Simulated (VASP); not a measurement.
# 1T-PbI2 monolayer and its bilayer, part 2 of 8

What are the lattice, gap and band positions of 1T-PbI2 monolayer, and what does a second sheet change?

VASP 6.6.1, plane waves and PAW; the level of theory is named at each step.

So far: The starting structure; Relaxing the monolayer.

### Step 2. Relaxing the monolayer (continued)

Level of this step: r2SCAN with rVV10; plane waves and PAW (Pb, I) (VASP).

Parts of OUTCAR (step 2):

```text
ion  position               nearest neighbor table
   1  0.000  0.000  0.500-   2 3.24   3 3.24   2 3.24   3 3.24   3 3.24   2 3.24
   2  0.333  0.667  0.418-   1 3.24   1 3.24   1 3.24
   3  0.667  0.333  0.582-   1 3.24   1 3.24   1 3.24

  LATTYP: Found a hexagonal cell.
 ALAT       =     4.6600000000
 C/A-ratio  =     4.7210300429

 Subroutine GETGRP returns: Found 12 space group operations
 (whereof 12 operations were pure point group operations)

The static configuration has the point symmetry D_3d.

 Found     12 irreducible k-points:

   k-points           NKPTS =     12   k-points in BZ     NKDIM =     12   number of bands    NBANDS=     15

   dimension x,y,z NGX =    24 NGY =   24 NGZ =  108
   dimension x,y,z NGXF=    48 NGYF=   48 NGZF=  216

   ENCUT  =  350.0 eV  25.72 Ry    5.07 a.u.   7.11  7.11 33.56*2*pi/ulx,y,z

   NELECT =      18.0000    total number of electrons

 k-points in reciprocal lattice and weights: Automatic mesh
   0.00000000  0.00000000  0.00000000       0.012
   0.11111111 -0.00000000  0.00000000       0.074
   0.22222222 -0.00000000  0.00000000       0.074
   0.33333333 -0.00000000  0.00000000       0.074
   0.44444444 -0.00000000  0.00000000       0.074
   0.11111111  0.11111111  0.00000000       0.074
   0.22222222  0.11111111  0.00000000       0.148
   0.33333333  0.11111111  0.00000000       0.148
   0.44444444  0.11111111  0.00000000       0.074
   0.22222222  0.22222222  0.00000000       0.074
   0.33333333  0.22222222  0.00000000       0.148
   0.33333333  0.33333333  0.00000000       0.025

 dipolmoment           0.000000      0.000000      0.000000 electrons x Angstroem

 average (electrostatic) potential at core
       1 -54.9405       2-103.4517       3-103.4517

 E-fermi :  -3.8071

 k-point     1 :       0.0000    0.0000    0.0000
  band No.  band energies     occupation
    ...
      5      -4.8502      2.00000
      6      -4.8502      2.00000
      7      -4.6181      2.00000
      8      -4.6181      2.00000
      9      -4.3767      2.00000
     10      -1.0612      0.00000
     11      -0.1982      0.00000
     12      -0.1982      0.00000
     13       2.2888      0.00000
     14       2.5374      0.00000
    ...

 k-point     2 :       0.1111   -0.0000    0.0000
  band No.  band energies     occupation
    ...
      5      -5.1735      2.00000
      6      -5.0126      2.00000
      7      -4.8989      2.00000
      8      -4.5938      2.00000
      9      -4.0913      2.00000
     10      -0.7332      0.00000
     11      -0.2243      0.00000
     12      -0.0790      0.00000
     13       2.4885      0.00000
     14       2.5987      0.00000
    ...

 k-point     3 :       0.2222   -0.0000    0.0000
  band No.  band energies     occupation
    ...
      5      -5.4714      2.00000
      6      -5.3054      2.00000
      7      -5.0403      2.00000
      8      -4.6256      2.00000
      9      -4.0790      2.00000
     10      -0.5187      0.00000
     11       0.1649      0.00000
     12       0.2558      0.00000
     13       2.6590      0.00000
     14       2.8655      0.00000
    ...

  Total       -0.0256973     -0.0256973     -0.0426362      0.0000000      0.0000000     -0.0000000
  in kB       -0.1041085     -0.1041085     -0.1727338      0.0000000      0.0000000     -0.0000000
  external PRESSURE =      -0.1269836 kB  Pullay stress =       0.0000000 kB

  energy-cutoff  :      350.00
  volume of cell :      395.47
      direct lattice vectors                 reciprocal lattice vectors
     4.555951900  0.000000000  0.000000000     0.219493099  0.126724400  0.000000000
    -2.277975950  3.945570084  0.000000000    -0.000000000  0.253448799  0.000000000
     0.000000000  0.000000000 22.000000000     0.000000000  0.000000000  0.045454545

 POSITION                                       TOTAL-FORCE (eV/Angst)
 -----------------------------------------------------------------------------------
      0.00000      0.00000     11.00000         0.000000      0.000000      0.000000
     -0.00000      2.63038      9.11490        -0.000000     -0.000000      0.008813
      2.27798      1.31519     12.88510         0.000000      0.000000     -0.008813
 -----------------------------------------------------------------------------------
    total drift:                               -0.000000      0.000000     -0.000000

  FREE ENERGIE OF THE ION-ELECTRON SYSTEM (eV)
  ---------------------------------------------------
  free  energy   TOTEN  =      -106.7590672768 eV

  energy  without entropy=     -106.7590672768  energy(sigma->0) =     -106.75906728

 reached required accuracy - stopping structural energy minimisation

 vacuum level on the upper side and lower side of the slab         2.610         2.610

 total charge
# of ion       s       p       d       tot
------------------------------------------
    1        1.791   0.839   0.104   2.734
    2        1.511   2.810   0.010   4.331
    3        1.511   2.810   0.010   4.331
--------------------------------------------------
tot          4.813   6.460   0.123  11.396

[... 3 further parts left out ...]
```

CONTCAR:

```
PbI2
   1.00000000000000
     4.5559519000467619    0.0000000000000001    0.0000000000000000
    -2.2779759500233809    3.9455700838273837    0.0000000000000000
     0.0000000000000000    0.0000000000000000   22.0000000000000000
  Pb              I
     1     2
Direct
     0.0000000000000000    0.0000000000000000    0.5000000000000000
     0.3333333332999970    0.6666666667000030    0.4143134341140051
     0.6666666667000030    0.3333333332999970    0.5856865658859949
```

The gap is read on the k-mesh alone, so it is an upper bound where the band edges lie off the mesh. The PAW data sets were made with PBE, which is usual practice but a small mismatch for other functionals. The data set Pb keeps the semicore shell frozen, which is cheaper and a little less accurate. The run keeps the 12 symmetry operations of its start, so it cannot find a distortion of lower symmetry.

Relaxation path:

```csv
step,energy less that of the first step (eV),largest force (eV/Å),pressure (GPa),volume (Å³)
1,0.0000,0.0893,-0.04,413.74
2,-0.0025,0.1161,0.01,410.53
3,-0.0042,0.1619,0.11,405.09
4,-0.0063,0.1447,0.10,404.08
5,-0.0112,0.0913,0.06,401.06
6,-0.0146,0.0138,-0.02,395.04
7,-0.0146,0.0088,-0.01,395.47
```

```csv
cell as run,before,after,change
a (Å),4.660,4.556,-2.2 %
b (Å),4.660,4.556,-2.2 %
```

The atoms that moved most (Å, along periodic axes as changes of fractional coordinates times the final cell, across vacuum about the mean position):

```csv
atom,dx,dy,dz,length
I2,0.000,0.000,-0.085,0.085
I3,0.000,0.000,0.085,0.085
```

Final coordinates:

```
Pb I
1.0
     4.55595    0.00000    0.00000
    -2.27798    3.94557    0.00000
     0.00000    0.00000   22.00000
Pb I
1 2
Direct
  0.00000 0.00000 0.50000
  0.33333 0.66667 0.41431
  0.66667 0.33333 0.58569
```

Numbers from this step:

```yaml
electronic_cycles: 72
electrons: 18
free_energy_toten: -106.7591 eV
fermi_energy: -3.807 eV
metallic: no
dipole_moment: 0, 0, 0 e·Å
gap_on_the_k_mesh: 2.944 eV
least_direct_gap_on_the_k_mesh: 3.315 eV
```

The run ended after 7 ionic steps, 0.015 eV below its first step, once forces and stress met EDIFFG = -0.015.

### Step 3. A second relaxation

The plane waves were chosen for the start cell, so the relaxation is repeated from its end.

Input file INCAR:

```
SYSTEM = PbI2
PREC = Normal
ENCUT = 350
EDIFF = 1E-06
NELM = 120
ISMEAR = 0
SIGMA = 0.03
LREAL = .FALSE.
ALGO = Normal
METAGGA = R2SCAN
LUSE_VDW = .TRUE.
IVDW_NL = 2
BPARAM = 11.95
CPARAM = 0.0093
LASPH = .TRUE.
NBANDS = 15
LORBIT = 11
LWAVE = .FALSE.
LCHARG = .FALSE.
KPAR = 4
IBRION = 2
NSW = 30
ISIF = 3
EDIFFG = -0.015
POTIM = 0.4
IDIPOL = 3
LDIPOL = .TRUE.
DIPOL = 0.5 0.5 0.5
LATTICE_CONSTRAINTS = .TRUE. .TRUE. .FALSE.
```

Input file POSCAR:

```
PbI2
1.0
    4.5559519000      0.0000000000      0.0000000000
   -2.2779759500      3.9455700838      0.0000000000
    0.0000000000      0.0000000000     22.0000000000
Pb I
1 2
Direct
    0.0000000000      0.0000000000      0.5000000000
    0.3333333333      0.6666666667      0.4143134341
    0.6666666667      0.3333333333      0.5856865659
```

Input file KPOINTS:

```
Automatic mesh
0
Gamma
9 9 1
0 0 0
```

PAW data sets: Pb and I (PBE family, release 64).

On the command line:

```bash
$ mpirun -np 4 vasp_std
```

The log of the run:

```text
[banner, memory and clock lines left out]
running    4 mpi-ranks, on    1 nodes
 distrk:  each k-point on    1 cores,    4 groups
 distr:  one band on    1 cores,    1 groups

 POSCAR found type information on POSCAR PbI
 POSCAR found :  2 types and       3 ions
 [... a notice as in an earlier step ...]

 [... a notice as in an earlier step ...]

 LDA part: xc-table for (None), standard interpolation
 POSCAR, INCAR and KPOINTS ok, starting setup
 FFT: planning ... GRIDC
 FFT: planning ... GRID_SOFT
 FFT: planning ... GRID
 WAVECAR not read
 entering main loop
       N       E                     dE             d eps       ncg     rms          rms(c)
Total rVV10 correction in eV:      0.9174994    31.9079078
Total rVV10 correction in eV:      0.9174994    31.9079078
Total rVV10 correction in eV:      0.9174994    31.9079078
Total rVV10 correction in eV:      0.9174994    31.9079078
DAV:   1     0.107989517071E+02    0.10799E+02   -0.41941E+03   360   0.588E+02
DAV:   2    -0.945095149228E+02   -0.10531E+03   -0.99306E+02   539   0.121E+02
DAV:   3    -0.108956286042E+03   -0.14447E+02   -0.14354E+02   465   0.539E+01
DAV:   4    -0.109352820910E+03   -0.39653E+00   -0.39630E+00   468   0.115E+01
DAV:   5    -0.109361250904E+03   -0.84300E-02   -0.84299E-02   571   0.187E+00    0.813E+00
Total rVV10 correction in eV:      0.9252062    31.9084765
Total rVV10 correction in eV:      0.9252062    31.9084765
Total rVV10 correction in eV:      0.9252062    31.9084765
Total rVV10 correction in eV:      0.9252062    31.9084765
DAV:   6    -0.106713629485E+03    0.26476E+01   -0.80361E-01   514   0.535E+00    0.658E+00
Total rVV10 correction in eV:      0.9399137    31.9091439
Total rVV10 correction in eV:      0.9399137    31.9091439
Total rVV10 correction in eV:      0.9399137    31.9091439
Total rVV10 correction in eV:      0.9399137    31.9091439
DAV:   7    -0.106790194833E+03   -0.76565E-01   -0.48900E-01   472   0.363E+00    0.115E+00
Total rVV10 correction in eV:      0.9351193    31.9085507
Total rVV10 correction in eV:      0.9351193    31.9085507
Total rVV10 correction in eV:      0.9351193    31.9085507
Total rVV10 correction in eV:      0.9351193    31.9085507
DAV:   8    -0.106756616003E+03    0.33579E-01   -0.84291E-02   388   0.182E+00    0.163E+00
Total rVV10 correction in eV:      0.9340252    31.9086125
Total rVV10 correction in eV:      0.9340252    31.9086125
Total rVV10 correction in eV:      0.9340252    31.9086125
Total rVV10 correction in eV:      0.9340252    31.9086125
DAV:   9    -0.106756714597E+03   -0.98594E-04   -0.99689E-03   416   0.567E-01    0.234E+00
Total rVV10 correction in eV:      0.9369370    31.9084959
Total rVV10 correction in eV:      0.9369370    31.9084959
Total rVV10 correction in eV:      0.9369370    31.9084959
Total rVV10 correction in eV:      0.9369370    31.9084959
DAV:  10    -0.106757526437E+03   -0.81184E-03   -0.10283E-02   374   0.692E-01    0.186E+00
Total rVV10 correction in eV:      0.9357109    31.9084539
Total rVV10 correction in eV:      0.9357109    31.9084539
Total rVV10 correction in eV:      0.9357109    31.9084539
Total rVV10 correction in eV:      0.9357109    31.9084539
DAV:  11    -0.106757784862E+03   -0.25843E-03   -0.17128E-03   374   0.296E-01    0.580E-01
Total rVV10 correction in eV:      0.9358144    31.9084207
Total rVV10 correction in eV:      0.9358144    31.9084207
Total rVV10 correction in eV:      0.9358144    31.9084207
Total rVV10 correction in eV:      0.9358144    31.9084207
DAV:  12    -0.106757821255E+03   -0.36393E-04   -0.55164E-05   389   0.473E-02    0.549E-01
Total rVV10 correction in eV:      0.9358808    31.9082741
Total rVV10 correction in eV:      0.9358808    31.9082741
Total rVV10 correction in eV:      0.9358808    31.9082741
Total rVV10 correction in eV:      0.9358808    31.9082741
DAV:  13    -0.106757947172E+03   -0.12592E-03   -0.12551E-04   416   0.643E-02    0.185E-01
Total rVV10 correction in eV:      0.9358879    31.9082133
Total rVV10 correction in eV:      0.9358879    31.9082133
Total rVV10 correction in eV:      0.9358879    31.9082133
Total rVV10 correction in eV:      0.9358879    31.9082133
DAV:  14    -0.106757991839E+03   -0.44668E-04   -0.29801E-05   451   0.336E-02    0.707E-02
Total rVV10 correction in eV:      0.9358919    31.9081799
Total rVV10 correction in eV:      0.9358919    31.9081799
Total rVV10 correction in eV:      0.9358919    31.9081799
Total rVV10 correction in eV:      0.9358919    31.9081799
DAV:  15    -0.106758029423E+03   -0.37584E-04   -0.47315E-06   409   0.209E-02    0.555E-02
Total rVV10 correction in eV:      0.9359261    31.9080469
Total rVV10 correction in eV:      0.9359261    31.9080469
Total rVV10 correction in eV:      0.9359261    31.9080469
Total rVV10 correction in eV:      0.9359261    31.9080469
DAV:  16    -0.106758128769E+03   -0.99345E-04   -0.19216E-05   465   0.335E-02    0.195E-02
Total rVV10 correction in eV:      0.9359332    31.9080351
Total rVV10 correction in eV:      0.9359332    31.9080351
Total rVV10 correction in eV:      0.9359332    31.9080351
Total rVV10 correction in eV:      0.9359332    31.9080351
DAV:  17    -0.106758137270E+03   -0.85010E-05   -0.99508E-07   342   0.953E-03    0.114E-02
Total rVV10 correction in eV:      0.9359503    31.9079886
Total rVV10 correction in eV:      0.9359503    31.9079886
Total rVV10 correction in eV:      0.9359503    31.9079886
Total rVV10 correction in eV:      0.9359503    31.9079886
DAV:  18    -0.106758166078E+03   -0.28808E-04   -0.18204E-06   457   0.123E-02    0.436E-03
Total rVV10 correction in eV:      0.9359670    31.9079185
Total rVV10 correction in eV:      0.9359670    31.9079185
Total rVV10 correction in eV:      0.9359670    31.9079185
Total rVV10 correction in eV:      0.9359670    31.9079185
DAV:  19    -0.106758229882E+03   -0.63805E-04   -0.61138E-06   472   0.154E-02    0.259E-03
Total rVV10 correction in eV:      0.9359641    31.9079062
Total rVV10 correction in eV:      0.9359641    31.9079062
Total rVV10 correction in eV:      0.9359641    31.9079062
Total rVV10 correction in eV:      0.9359641    31.9079062
DAV:  20    -0.106758247177E+03   -0.17295E-04   -0.94661E-07   416   0.613E-03    0.270E-03
Total rVV10 correction in eV:      0.9359614    31.9079053
Total rVV10 correction in eV:      0.9359614    31.9079053
Total rVV10 correction in eV:      0.9359614    31.9079053
Total rVV10 correction in eV:      0.9359614    31.9079053
DAV:  21    -0.106758248007E+03   -0.82921E-06   -0.68209E-08   390   0.228E-03
Total rVV10 correction in eV:      0.9359607    31.9079037
Total rVV10 correction in eV:      0.9359607    31.9079037
Total rVV10 correction in eV:      0.9359607    31.9079037
Total rVV10 correction in eV:      0.9359607    31.9079037
Total rVV10 correction in eV:      0.9359611    31.9079043
Total rVV10 correction in eV:      0.9359611    31.9079043
Total rVV10 correction in eV:      0.9359611    31.9079043
Total rVV10 correction in eV:      0.9359611    31.9079043
   1 F= -.10675825E+03 E0= -.10675825E+03  d E =-.106758E+03
 curvature:   0.00 expect dE= 0.000E+00 dE for cont linesearch  0.000E+00
 trial: gam= 0.00000 g(F)=  0.486E-05 g(S)=  0.358E-04 ort = 0.000E+00 (trialstep = 0.100E+01)
 search vector abs. value=  0.407E-04
 reached required accuracy - stopping structural energy minimisation
```

It took 4.9 min on 4 MPI ranks of Intel Xeon Platinum 8259CL at 2.50GHz (Skylake/Cascade Lake), shared host; peak memory 2 GiB; 20 min of CPU time.

Parts of OUTCAR (step 3):

```text
  LATTYP: Found a hexagonal cell.
 ALAT       =     4.5559519000
 C/A-ratio  =     4.8288481711

The static configuration has the point symmetry D_3d.

 Found     12 irreducible k-points:

   ENCUT  =  350.0 eV  25.72 Ry    5.07 a.u.   6.95  6.95 33.56*2*pi/ulx,y,z

   NELECT =      18.0000    total number of electrons

 E-fermi :  -3.8689

 k-point     1 :       0.0000    0.0000    0.0000
  band No.  band energies     occupation
    ...
      5      -4.8484      2.00000
      6      -4.8484      2.00000
      7      -4.6164      2.00000
      8      -4.6164      2.00000
      9      -4.3749      2.00000
     10      -1.0595      0.00000
     11      -0.1964      0.00000
     12      -0.1964      0.00000
     13       2.3310      0.00000
     14       2.5835      0.00000
    ...

 k-point     2 :       0.1111   -0.0000    0.0000
  band No.  band energies     occupation
    ...
      5      -5.1717      2.00000
      6      -5.0109      2.00000
      7      -4.8973      2.00000
      8      -4.5922      2.00000
      9      -4.0895      2.00000
     10      -0.7315      0.00000
     11      -0.2224      0.00000
     12      -0.0771      0.00000
     13       2.5426      0.00000
     14       2.6395      0.00000
    ...

  Total       -0.0372971     -0.0372971     -0.0523982      0.0000000      0.0000000      0.0000000
  in kB       -0.1511033     -0.1511033     -0.2122833      0.0000000      0.0000000      0.0000000
  external PRESSURE =      -0.1714966 kB  Pullay stress =       0.0000000 kB

  energy-cutoff  :      350.00
  volume of cell :      395.47
      direct lattice vectors                 reciprocal lattice vectors
     4.555951900  0.000000000  0.000000000     0.219493099  0.126724400  0.000000000
    -2.277975950  3.945570084  0.000000000     0.000000000  0.253448799  0.000000000
     0.000000000  0.000000000 22.000000000     0.000000000  0.000000000  0.045454545

 POSITION                                       TOTAL-FORCE (eV/Angst)
 -----------------------------------------------------------------------------------
      0.00000      0.00000     11.00000         0.000000      0.000000      0.000000
     -0.00000      2.63038      9.11490         0.000000      0.000000      0.007936
      2.27798      1.31519     12.88510        -0.000000     -0.000000     -0.007936
 -----------------------------------------------------------------------------------
    total drift:                               -0.000000      0.000000     -0.000000

  FREE ENERGIE OF THE ION-ELECTRON SYSTEM (eV)
  ---------------------------------------------------
  free  energy   TOTEN  =      -106.7582480067 eV

  energy  without entropy=     -106.7582480067  energy(sigma->0) =     -106.75824801

 vacuum level on the upper side and lower side of the slab         2.668         2.668

[... 6 parts as in an earlier step ...]

[... 7 further parts left out ...]
```

CONTCAR:

```
PbI2
   1.00000000000000
     4.5559519000000002    0.0000000000000000    0.0000000000000000
    -2.2779759500000001    3.9455700837999998    0.0000000000000000
     0.0000000000000000    0.0000000000000000   22.0000000000000000
  Pb              I
     1     2
Direct
     0.0000000000000000    0.0000000000000000    0.5000000000000000
     0.3333333332999970    0.6666666667000030    0.4143134341000021
     0.6666666667000030    0.3333333332999970    0.5856865658999979
```

Little changed from the start: no atom moved by 0.005 Å and no cell edge by 0.1 %.

Numbers from this step:

| Quantity | Value |
| --- | --- |
| electronic cycles | 21 |
| free energy (TOTEN) | -106.7582 eV |
| Fermi energy | -3.869 eV |

The start already met the threshold, so nothing moved.

(Continued in part 3 of 8.)

[Lines on the potential files, build, host, timing and source positions are cut from VASP's logs without a mark.]

[Logs are printed without paths, hosts, clocks, repeated set-up lines and the standing remarks that a program may print on its own settings, such as how far it seeks lower states.]

[Hosts, paths, dates, database ids (printed as entryN), source tags and the programs' standing remarks are cut or masked in the printed files.]

[Runs that stopped without an error message from VASP are left out.]

[In band tables of VASP the shares of atoms and orbitals are scaled to a sum of 1 inside the atoms' spheres.]
